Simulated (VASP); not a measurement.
All values below come from PBE GGA, VASP's PBE PAW potentials (set 64) (plane waves; VASP).

A VASP calculation is set up with these files.

### KPOINTS
```
Automatic mesh
0
Gamma
1 1 1
0 0 0
```

### INCAR
```
ALGO  =  Fast
EDIFF  =  1E-6
ENCUT  =  400
GGA  =  PE
ISMEAR  =  0
ISPIN  =  2
ISYM  =  0
LASPH  =  .True.
LCHARG  =  .False.
LHYPERFINE  =  .True.
LMAXMIX  =  4
LORBIT  =  11
LREAL  =  Auto
LWAVE  =  .True.
MAGMOM  =  63*0.0476
NELECT  =  253.0
NELM  =  100
NELMIN  =  4
NUPDOWN  =  3
PREC  =  Normal
SIGMA  =  0.05
SYSTEM  =  Ga32P31
```

File POSCAR:
```
Ga32P31
22.1342180
  0.5000000094   0.0000000000   0.0000000000
  0.0000000000   0.5000000094   0.0000000000
  0.0000000000   0.0000000000   0.5000000094
Ga P
32 31
Cart
  0.2508117782   0.0008806339   0.0009907296
  0.3754634674   0.1245367243   0.0003216958
  0.3753837281   0.0002316003   0.1247138189
  0.4997848366   0.0002502505   0.0002561691
  0.1258468829   0.1257344658   0.0007219336
  0.2495325552   0.2504645925   0.0006599703
  0.3742926588   0.3741354531   0.0007302204
  0.1258310730   0.0006943072   0.1257580086
  0.2588727848   0.1339244633   0.1335368446
  0.3661051247   0.2410247967   0.1334931856
  0.2496116854   0.0007977880   0.2503375694
  0.3668435734   0.1331784077   0.2417371950
  0.3743195026   0.0005016188   0.3743406787
  0.4990828534   0.2491772732   0.0009726088
  0.1252692777   0.3747504007   0.0001717572
  0.4998149292   0.1245922099   0.1246838271
  0.1253945228   0.2502837984   0.1246266783
  0.2497890946   0.3745728734   0.1246858227
  0.4991695396   0.0007761843   0.2491917720
  0.1255093868   0.1245837896   0.2503429926
  0.2583505136   0.2414656094   0.2414822737
  0.3753202473   0.3744007605   0.2503047329
  0.1254016346   0.0000890840   0.3746864239
  0.2498701813   0.1246417154   0.3746831061
  0.3753150875   0.2501694299   0.3746078891
  0.4992480473   0.3741880504   0.1257252675
  0.4992443681   0.2504365105   0.2503040521
  0.1258295355   0.3741750100   0.2492608779
  0.4994166064   0.1256733093   0.3743041543
  0.1258429440   0.2491612420   0.3741728870
  0.2507824064   0.3741531654   0.3741581537
  0.4999091254   0.3746144930   0.3746643133
  0.3131123385   0.0633892458   0.0634767474
  0.4366444829   0.1868397332   0.0634491372
  0.4367111899   0.0633112481   0.1870126825
  0.0630503899   0.0624892559   0.0625200956
  0.1883647812   0.1878918194   0.0634577970
  0.3121742082   0.3115994861   0.0634873968
  0.4374971939   0.4369927888   0.0625139047
  0.1884809404   0.0636089709   0.1877589790
  0.4363234329   0.3114560496   0.1876975111
  0.3122234399   0.0633591273   0.3118195463
  0.4366779090   0.1878279313   0.3117864062
  0.4375386024   0.0624444653   0.4369617632
  0.0621053456   0.3124445342   0.0625869251
  0.1875939169   0.4378285745   0.0626378312
  0.0625258984   0.1875627080   0.1876475565
  0.1883950668   0.3115918819   0.1869979098
  0.3124441124   0.4374852388   0.1876595552
  0.0621967689   0.0624797305   0.3124287308
  0.1884943257   0.1868910388   0.3116639534
  0.3129911241   0.3114540249   0.3115911356
  0.4374596408   0.4377453572   0.3124017103
  0.1876465275   0.0625548048   0.4378853798
  0.3125152723   0.1875478351   0.4377284408
  0.4374169456   0.3123543203   0.4378483035
  0.0625027143   0.4374165730   0.1875354312
  0.0629655845   0.3122905681   0.3123207523
  0.1877051445   0.4370710555   0.3123037678
  0.0625697230   0.1875605263   0.4375891286
  0.1875868839   0.3123955511   0.4369861428
  0.3124174365   0.4373831804   0.4375977320
  0.0625235403   0.4374951243   0.4374527971
```

POTCAR, in this order: Ga P (PBE.64 set). Program: vasp_gam. Read from the step before: WAVECAR.

Output

File OSZICAR:
```
       N       E                     dE             d eps       ncg     rms          rms(c)
DAV:   1    -0.270341073934E+03   -0.27034E+03   -0.13477E-04   768   0.282E-02    0.150E-02
RMM:   2    -0.270341063179E+03    0.10755E-04   -0.35767E-05   707   0.115E-02    0.563E-03
RMM:   3    -0.270341060329E+03    0.28507E-05   -0.28473E-05   710   0.675E-03    0.290E-03
RMM:   4    -0.270341060872E+03   -0.54324E-06   -0.66851E-06   598   0.385E-03
   1 F= -.27034106E+03 E0= -.27034106E+03  d E =-.308143E-07  mag=     3.0000
```

### OUTCAR
```
------------------------ aborting loop because EDIFF is reached ----------------------------------------
  FORCE on cell =-STRESS in cart. coord.  units (eV):
  Direction    XX          YY          ZZ          XY          YZ          ZX
  --------------------------------------------------------------------------------------
  Total       16.0970646     16.0464248     16.1062499     -0.1983756     -0.1081030      0.0948249
  in kB       19.0263150     18.9664601     19.0371718     -0.2344748     -0.1277750      0.1120806
  external PRESSURE =      19.0099823 kB  Pullay stress =       0.0000000 kB
  volume of cell :     1355.51
      direct lattice vectors                 reciprocal lattice vectors
    11.067109209  0.000000000  0.000000000     0.090357832  0.000000000  0.000000000
     0.000000000 11.067109209  0.000000000     0.000000000  0.090357832  0.000000000
     0.000000000  0.000000000 11.067109209     0.000000000  0.000000000  0.090357832
 POSITION                                       TOTAL-FORCE (eV/Angst)
 -----------------------------------------------------------------------------------
      5.55152      0.01949      0.02193        -0.002595     -0.001126      0.001845
      8.31059      2.75652      0.00712         0.007465     -0.011309      0.003012
      8.30883      0.00513      2.76044         0.006873      0.000194     -0.007933
     11.06235      0.00554      0.00567         0.013519     -0.014986     -0.011131
      2.78552      2.78303      0.01598        -0.004767     -0.004028     -0.007245
      5.52321      5.54384      0.01461        -0.007501      0.014190      0.007723
      8.28468      8.28120      0.01616         0.002430      0.005723     -0.008015
      2.78517      0.01537      2.78356        -0.003380     -0.003054      0.004662
      5.72995      2.96431      2.95573        -0.001949     -0.005196     -0.006725
      8.10345      5.33490      2.95477         0.006322     -0.003571     -0.009052
      5.52496      0.01766      5.54103        -0.002556      0.006951      0.006335
      8.11980      2.94780      5.35066        -0.012590      0.010767     -0.013526
      8.28527      0.01110      8.28574         0.000002     -0.005589     -0.007110
     11.04681      5.51534      0.02153        -0.000217      0.003954     -0.003521
      2.77274      8.29481      0.00380        -0.005778      0.004056     -0.018203
     11.06301      2.75775      2.75978         0.003469     -0.003342     -0.004772
      2.77551      5.53984      2.75851         0.005181      0.001485      0.005207
      5.52889      8.29088      2.75982        -0.002686     -0.012462     -0.001573
     11.04873      0.01718      5.51567         0.003922     -0.005714      0.012658
      2.77805      2.75756      5.54115         0.002803      0.003867     -0.005677
      5.71839      5.34465      5.34502        -0.010778      0.008055      0.004741
      8.30742      8.28707      5.54030         0.003215      0.002242      0.003215
      2.77567      0.00197      8.29339        -0.015124     -0.005067      0.018065
      5.53068      2.75885      8.29332         0.000694     -0.003000      0.001631
      8.30731      5.53730      8.29165         0.004297      0.003178     -0.005268
     11.05047      8.28236      2.78283        -0.001459      0.000056      0.006419
     11.05038      5.54322      5.54028        -0.007483      0.003593      0.002769
      2.78514      8.28207      5.51719        -0.003730      0.003172      0.002093
     11.05420      2.78168      8.28493         0.014144     -0.002237     -0.001061
      2.78544      5.51499      8.28202        -0.003922      0.004375      0.002300
      5.55087      8.28159      8.28170        -0.002855      0.002004      0.000122
     11.06510      8.29180      8.29290         0.005980      0.014042      0.019213
      6.93050      1.40307      1.40501         0.001670      0.001975      0.000010
      9.66478      4.13555      1.40440         0.002298     -0.001709     -0.000923
      9.66626      1.40134      4.13938         0.001265     -0.002897     -0.009439
      1.39557      1.38315      1.38383         0.003982     -0.004855     -0.003233
      4.16931      4.15884      1.40459         0.001324     -0.000664      0.008021
      6.90973      6.89701      1.40524        -0.010042      0.000449      0.005002
      9.68366      9.67249      1.38370         0.002338      0.007022     -0.003636
      4.17188      1.40793      4.15590         0.004275      0.006671     -0.002090
      9.65768      6.89384      4.15454        -0.002126      0.001183      0.004440
      6.91082      1.40240      6.90188         0.000872      0.003916     -0.004791
      9.66552      4.15742      6.90115        -0.011870     -0.001148     -0.007828
      9.68457      1.38216      9.67181         0.000131     -0.001371      0.006028
      1.37465      6.91572      1.38531         0.004861     -0.005421     -0.001083
      4.15224      9.69099      1.38644         0.003511      0.000303     -0.003050
      1.38396      4.15155      4.15343        -0.004293     -0.003914      0.001524
      4.16998      6.89684      4.13905         0.005755     -0.004622     -0.007847
      6.91571      9.68339      4.15370         0.003002      0.008170      0.003008
      1.37668      1.38294      6.91537        -0.003830      0.006976      0.001789
      4.17217      4.13669      6.89844         0.007119      0.000597     -0.002292
      6.92781      6.89379      6.89683        -0.001872     -0.006083     -0.000403
      9.68283      9.68915      6.91477        -0.008932      0.000124     -0.001879
      4.15341      1.38460      9.69225        -0.000701     -0.001123     -0.000620
      6.91728      4.15122      9.68878        -0.002961     -0.004401      0.002265
      9.68188      6.91372      9.69143         0.004682      0.000371     -0.000832
      1.38345      9.68187      4.15095         0.001264      0.001019      0.004149
      1.39369      6.91231      6.91298         0.001639     -0.000838      0.000573
      4.15471      9.67423      6.91260         0.002802     -0.004838      0.002007
      1.38493      4.15151      9.68569        -0.003109      0.001252      0.004133
      4.15209      6.91463      9.67235         0.003037     -0.002183      0.008035
      6.91512      9.68113      9.68588        -0.000312      0.001892      0.005524
      1.38391      9.68361      9.68268         0.003274     -0.007077      0.002238
 -----------------------------------------------------------------------------------
    total drift:                                0.027080     -0.022934     -0.021029
  FREE ENERGIE OF THE ION-ELECTRON SYSTEM (eV)
  ---------------------------------------------------
  free  energy   TOTEN  =      -270.3410608720 eV

  energy  without entropy=     -270.3410608412  energy(sigma->0) =     -270.34106086

 total charge

# of ion       s       p       d       tot
------------------------------------------
    1        1.061   1.217   0.156   2.434
    2        1.053   1.240   0.160   2.453
    3        1.053   1.238   0.160   2.451
    4        1.054   1.223   0.156   2.433
    5        1.061   1.219   0.156   2.436
    6        1.053   1.239   0.160   2.452
    7        1.061   1.219   0.156   2.436
    8        1.061   1.217   0.156   2.434
    9        1.181   0.885   0.094   2.159
   10        1.181   0.886   0.094   2.160
   11        1.053   1.238   0.160   2.451
   12        1.179   0.892   0.094   2.166
   13        1.061   1.218   0.156   2.435
   14        1.061   1.217   0.156   2.434
   15        1.053   1.222   0.155   2.431
   16        1.053   1.239   0.160   2.451
   17        1.053   1.240   0.160   2.453
   18        1.053   1.240   0.160   2.453
   19        1.061   1.218   0.156   2.435
   20        1.053   1.240   0.160   2.453
   21        1.180   0.889   0.094   2.163
...
```
(Selected blocks of OUTCAR.)

The total moment is held at 3 μB (high spin) by NUPDOWN, so this run doesn't show whether a low-spin state lies lower. The cell is charged, with a uniform compensating background, and the printed energy has no correction for the charge's periodic images.  The supercell is sampled at Γ alone, which is coarse: total energies, pressure and levels can be off, energies of defects by several tenths of an eV.

The cell is a supercell with a defect, built from GaP (zinc blende): vac_P, charge -2.
